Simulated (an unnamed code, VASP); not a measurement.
**SiSnBi2 (CuAu-ordered zincblende type (invented)): VASP beside the unnamed code**

One calculation is typed for both programs; each brings its own data sets. How far apart do they land? The cell is generated by rule, not measured, and may not be a known phase. The cell is taken from a series of runs on this material, whose earlier steps may have relaxed, scaled, displaced or heated it; both programs get it as it stands.

Main program and level: unnamed code; plane waves, with VASP 6.6.1 beside it; PBEsol.

### 1. Set-up

It takes space group P-4m2 (No. 115, tetragonal). Conventional cell: a = 4.507 Å, b = 4.507 Å, c = 6.374 Å, α = 90.00°, β = 90.00°, γ = 90.00°. Nearest to Sn lie 4 Bi at 2.76 Å. Nearest to Si lie 4 Bi at 2.76 Å. Bi has 2 Sn at 2.76 Å and 2 Si at 2.76 Å nearest. Farther neighbours are not listed.

Coordinates:

```
Sn Si Bi
1.0
     4.50706    0.00000    0.00000
     0.00000    4.50706    0.00000
     0.00000    0.00000    6.37395
Sn Si Bi
1 1 2
Direct
  0.00000 0.00000 0.00000
  0.50000 0.50000 0.50000
  0.00000 0.50000 0.25000
  0.50000 0.00000 0.75000
```

### 2. VASP: relaxation of cell and atoms, PBEsol

The relaxed volume is the usual yardstick between codes: in a stiff, nearly cubic crystal its relative difference is about their pressure difference at one cell divided by the bulk modulus.

Lines of VASP's logs that name or quote its potential files are left out.

Contents of INCAR:

```
PREC     = Accurate       # precision mode
ENCUT    = 600            # plane-wave cutoff, eV
EDIFF    = 1E-6           # SCF threshold, eV
ISMEAR   = 0              # smearing method
SIGMA    = 0.1            # smearing width, eV
LREAL    = False          # projectors in reciprocal space
LASPH    = True           # aspherical terms in the spheres
NELM     = 60             # most SCF steps
ALGO     = Normal         # electronic algorithm
ISIF     = 3              # what is computed and relaxed
LWAVE    = False          # write WAVECAR
LCHARG   = False          # write CHGCAR
GGA      = PS             # functional
IBRION   = 2              # ionic algorithm
NSW      = 100            # ionic steps
EDIFFG   = -0.05          # ionic threshold
```

Contents of POSCAR:

```
SiSnBi2
1.0
    4.5070600000      0.0000000000      0.0000000000
    0.0000000000      4.5070600000      0.0000000000
    0.0000000000      0.0000000000      6.3739500000
Sn Si Bi
1 1 2
Direct
    0.0000000000      0.0000000000      0.0000000000
    0.5000000000      0.5000000000      0.5000000000
    0.0000000000      0.5000000000      0.2500000000
    0.5000000000      0.0000000000      0.7500000000
```

Contents of KPOINTS:

```
Automatic mesh
0
Gamma
  4 4 4
```

The projector-augmented-wave data sets are Sn_d, Si and Bi_d (PBE family, release 64).

Started as:

```console
mpirun -np 1 vasp_std > vasp.out
```

Numbers of over 12 decimals in the logs are rounded to 6 here.

What it wrote:

```text
[banner, memory and clock lines left out]
POSCAR found type information on POSCAR SnSiBi
 POSCAR found :  3 types and       4 ions
|                                                                             |
|                                                                             |
|     You enforced a specific xc type in the INCAR file but a different       |
|     [... a line on the potential file left out ...]
|     I HOPE YOU KNOW WHAT YOU ARE DOING!                                     |
|                                                                             |

 LDA part: xc-table for (Slater+PW92), standard interpolation
 POSCAR, INCAR and KPOINTS ok, starting setup
 FFT: planning ... GRIDC
 FFT: planning ... GRID_SOFT
 FFT: planning ... GRID
 WAVECAR not read
 entering main loop
N       E                     dE             d eps       ncg     rms          rms(c)
DAV:   1     0.516444956112E+03    0.51644E+03   -0.26082E+04  1012   0.225E+03
DAV:   2     0.441868601457E+02   -0.47226E+03   -0.46494E+03  1008   0.566E+02
DAV:   3    -0.135128726421E+02   -0.57700E+02   -0.55568E+02  1148   0.207E+02
DAV:   4    -0.163597500220E+02   -0.28469E+01   -0.28000E+01  1172   0.465E+01
DAV:   5    -0.164832543066E+02   -0.12350E+00   -0.12337E+00  1508   0.911E+00    0.361E+00
DAV:   6    -0.163395790588E+02    0.14368E+00   -0.20371E-01  1260   0.350E+00    0.207E+00
DAV:   7    -0.162914985114E+02    0.48081E-01   -0.85455E-02  1220   0.201E+00    0.567E-01
DAV:   8    -0.162888512848E+02    0.26472E-02   -0.11369E-02  1492   0.750E-01    0.145E-01
DAV:   9    -0.162888580782E+02   -0.67934E-05   -0.91643E-04  1208   0.318E-01    0.417E-02
DAV:  10    -0.162888893292E+02   -0.31251E-04   -0.15811E-04  1160   0.149E-01    0.198E-02
DAV:  11    -0.162888930893E+02   -0.37602E-05   -0.21223E-05  1484   0.499E-02    0.708E-03
DAV:  12    -0.162888940588E+02   -0.96949E-06   -0.52974E-06  1116   0.377E-02
   1 F= -.16288894E+02 E0= -.16278158E+02  d E =-.162889E+02
[...]
2 F= -.16715432E+02 E0= -.16698103E+02  d E =-.426538E+00
[...]
3 F= -.16744946E+02 E0= -.16728806E+02  d E =-.456052E+00
[...]
4 F= -.16815601E+02 E0= -.16800887E+02  d E =-.706550E-01
[...]
5 F= -.16919632E+02 E0= -.16910316E+02  d E =-.174686E+00
[...]
6 F= -.16919860E+02 E0= -.16910701E+02  d E =-.174914E+00
[...]
7 F= -.16920303E+02 E0= -.16910513E+02  d E =-.443815E-03
       N       E                     dE             d eps       ncg     rms          rms(c)
DAV:   1    -0.169336111016E+02   -0.13308E-01   -0.43409E-01  1252   0.806E+00    0.606E-01
DAV:   2    -0.169231214627E+02    0.10490E-01   -0.28183E-02  1220   0.221E+00    0.263E-01
DAV:   3    -0.169208626052E+02    0.22589E-02   -0.10138E-02  1240   0.124E+00    0.447E-02
DAV:   4    -0.169208362999E+02    0.26305E-04   -0.52695E-04  1104   0.219E-01    0.199E-02
DAV:   5    -0.169208350675E+02    0.12324E-05   -0.70717E-05  1536   0.765E-02    0.112E-02
DAV:   6    -0.169208363221E+02   -0.12545E-05   -0.10408E-05  1116   0.421E-02    0.301E-03
DAV:   7    -0.169208365513E+02   -0.22926E-06   -0.97538E-07   584   0.122E-02
   8 F= -.16920837E+02 E0= -.16911337E+02  d E =-.977031E-03
[... lines that VASP prints between these steps are left out, but for these:]
 ZBRENT: extrapolating
 ZBRENT: bracketing found
 ZBRENT: accuracy reached
 reached required accuracy - stopping structural energy minimisation
```

OUTCAR, selected parts (step 2):

```text
 ion  position               nearest neighbor table
   1  0.000  0.000  0.000-   3 2.76   4 2.76   3 2.76   4 2.76
   2  0.500  0.500  0.500-   3 2.76   4 2.76   4 2.76   3 2.76
   3  0.000  0.500  0.250-   1 2.76   2 2.76   1 2.76   2 2.76
   4  0.500  0.000  0.750-   1 2.76   2 2.76   2 2.76   1 2.76

----------------------------------------------------------------------------------------

  volume of cell :     129.4778

  direct lattice vectors                    reciprocal lattice vectors
     4.507060000  0.000000000  0.000000000     0.221874126  0.000000000  0.000000000
     0.000000000  4.507060000  0.000000000     0.000000000  0.221874126  0.000000000
     0.000000000  0.000000000  6.373950000     0.000000000  0.000000000  0.156888586

 Following reciprocal coordinates:
            Coordinates               Weight
  0.000000  0.000000  0.000000      1.000000
  0.250000  0.000000  0.000000      4.000000
  0.500000  0.000000  0.000000      2.000000
  0.250000  0.250000  0.000000      4.000000
  0.500000  0.250000  0.000000      4.000000
  0.500000  0.500000  0.000000      1.000000
  0.000000  0.000000  0.250000      2.000000
  0.250000  0.000000  0.250000      8.000000
  0.500000  0.000000  0.250000      4.000000
  0.250000  0.250000  0.250000      8.000000
  0.500000  0.250000  0.250000      8.000000
  0.500000  0.500000  0.250000      2.000000
  0.000000  0.000000  0.500000      1.000000
  0.250000  0.000000  0.500000      4.000000
  0.500000  0.000000  0.500000      2.000000
  0.250000  0.250000  0.500000      4.000000
  0.500000  0.250000  0.500000      4.000000
  0.500000  0.500000  0.500000      1.000000
   k-points           NKPTS =     18   k-points in BZ     NKDIM =     18   number of bands    NBANDS=     28
   number of dos      NEDOS =    301   number of ions     NIONS =      4
[...]
17      -6.4363      2.00000
     18      -2.7292      2.00000
     19      -2.4194      2.00000
     20       1.1874      2.00000
     21       1.3317      2.00000
     22       2.3115      2.00000
     23       2.4467      2.00000
     24       4.8656      1.77936
     25       5.1502      0.00513
     26       6.8281      0.00000
     27       6.9285      0.00000
     28       8.2245      0.00000

 k-point    12 :       0.5000    0.5000    0.2500
  band No.  band energies     occupation
      1     -18.0261      2.00000
      2     -18.0261      2.00000
      3     -18.0247      2.00000
      4     -18.0119      2.00000
      5     -18.0006      2.00000
      6     -17.9962      2.00000
      7     -17.9962      2.00000
      8     -17.9939      2.00000
      9     -17.9639      2.00000
     10     -17.9639      2.00000
     11     -16.6926      2.00000
     12     -16.6879      2.00000
     13     -16.6879      2.00000
     14     -16.6808      2.00000
     15     -16.6701      2.00000
     16      -6.2261      2.00000
     17      -6.2261      2.00000
     18      -3.2730      2.00000
     19      -2.6839      2.00000
     20       1.4978      2.00000
     21       1.5141      2.00000
     22       1.5720      2.00000
     23       1.5720      2.00000
     24       5.4206      0.00000
     25       5.6509      0.00000
     26       5.6509      0.00000
     27       6.3955      0.00000
     28       9.7208      0.00000

 k-point    13 :       0.0000    0.0000    0.5000
  band No.  band energies     occupation
      1     -18.0377      2.00000
      2     -18.0265      2.00000
      3     -18.0163      2.00000
      4     -18.0163      2.00000
      5     -18.0012      2.00000
      6     -18.0012      2.00000
      7     -17.9954      2.00000
      8     -17.9921      2.00000
      9     -17.9750      2.00000
     10     -17.9662      2.00000
     11     -16.7087      2.00000
     12     -16.6894      2.00000
     13     -16.6725      2.00000
     14     -16.6725      2.00000
     15     -16.6633      2.00000
     16      -7.2728      2.00000
     17      -6.7838      2.00000
     18      -1.3518      2.00000
     19      -0.8849      2.00000
     20       1.7660      2.00000
     21       1.7660      2.00000
     22       2.8331      2.00000
     23       2.8331      2.00000
     24       4.4913      2.00000
     25       4.7073      1.99947
     26       5.4281      0.00000
     27       6.0532      0.00000
     28       8.1766      0.00000

 k-point    14 :       0.2500    0.0000    0.5000
  band No.  band energies     occupation
      1     -18.0364      2.00000
      2     -18.0269      2.00000
      3     -18.0155      2.00000
      4     -18.0120      2.00000
      5     -18.0054      2.00000
      6     -18.0022      2.00000
      7     -17.9946      2.00000
      8     -17.9912      2.00000
      9     -17.9723      2.00000
     10     -17.9654      2.00000
     11     -16.7045      2.00000
     12     -16.6902      2.00000
     13     -16.6795      2.00000
     14     -16.6717      2.00000
     15     -16.6638      2.00000
     16      -7.0491      2.00000
     17      -6.6538      2.00000
     18      -1.9437      2.00000
     19      -1.6641      2.00000
     20       1.9280      2.00000
     21       2.0925      2.00000
     22       2.3781      2.00000
     23       2.9739      2.00000
     24       4.3488      2.00000
     25       4.8508      1.84872
     26       6.1990      0.00000
     27       6.6093      0.00000
     28       7.4724      0.00000

------------------------ aborting loop because EDIFF is reached ----------------------------------------

  FORCE on cell =-STRESS in cart. coord.  units (eV):
  Direction    XX          YY          ZZ          XY          YZ          ZX
  --------------------------------------------------------------------------------------
  augment   437.80203   437.80203   436.78350     0.00000     0.00000     0.00000
  -------------------------------------------------------------------------------------
  Total        0.0142494      0.0142494     -0.0991049      0.0000000      0.0000000      0.0000000
  in kB        0.1586356      0.1586356     -1.1033141      0.0000000      0.0000000      0.0000000
  external PRESSURE =      -0.2620143 kB  Pullay stress =       0.0000000 kB

 VOLUME and BASIS-vectors are now :
 -----------------------------------------------------------------------------
  energy-cutoff  :      600.00
  volume of cell :      143.92
      direct lattice vectors                 reciprocal lattice vectors
     4.765813900  0.000000000 -0.000000000     0.209827748  0.000000000  0.000000000
     0.000000000  4.765813900  0.000000000    -0.000000000  0.209827748 -0.000000000
    -0.000000000  0.000000000  6.336254189     0.000000000  0.000000000  0.157821951

 POSITION                                       TOTAL-FORCE (eV/Angst)
 -----------------------------------------------------------------------------------
      4.76581      0.00000     -0.00000         0.000000      0.000000      0.000000
      2.38291      2.38291      3.16813         0.000000     -0.000000      0.000000
     -0.00000      2.38291      1.80180         0.000000     -0.000000     -0.014954
      2.38291      0.00000      4.53446        -0.000000      0.000000      0.014954
 -----------------------------------------------------------------------------------
    total drift:                                0.000000      0.000000     -0.000000

  FREE ENERGIE OF THE ION-ELECTRON SYSTEM (eV)
  ---------------------------------------------------
  free  energy   TOTEN  =       -16.9208365513 eV

  energy  without entropy=      -16.9018369870  energy(sigma->0) =      -16.91133677

 reached required accuracy - stopping structural energy minimisation

[... 4 further parts left out ...]
```

(Continued in part 2 of 2.)

[Lines on the potential files, build, host, timing and source positions are cut from VASP's logs without a mark.]

[Logs are printed without paths, hosts, clocks, repeated set-up lines and the standing remarks that a program may print on its own settings, such as how far it seeks lower states.]

[Hosts, paths, dates, database ids (printed as entryN), source tags and the programs' standing remarks are cut or masked in the printed files.]

[VASP runs that did not converge can be left out without a line of their own.]
